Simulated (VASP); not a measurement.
Energy against volume of K2S (antifluorite). These are LDA (Ceperley-Alder, Perdew-Zunger), VASP's LDA PAW potentials (set 64) (plane waves; VASP) values and carry that method's errors. Numerical set-up: 520 eV cut-off, 5×5×5 Γ-centred mesh, Gaussian smearing of 0.050 eV, potentials K_sv S.

```
V (Å³/atom)  E (eV/atom)
-----------  -----------
29.284          -3.45998
30.218          -3.46691
31.153          -3.46900
32.087          -3.46696
```

**Question.** Fit these four points and predict the energy of the run at 33.022 Å³/atom.

**Answer.** A cubic in V^(−2/3), the third-order Birch-Murnaghan form, passes through the four points with V0 = 31.13 Å³/atom and B0 = 24 GPa, and gives -3.4614 eV/atom there. The run gave -3.4614 eV/atom, -0.0 meV/atom from the fit; all five points give B0 = 24 GPa.

The compound is K2S in the antifluorite structure. It was relaxed first, which changed the volume by -8 %.
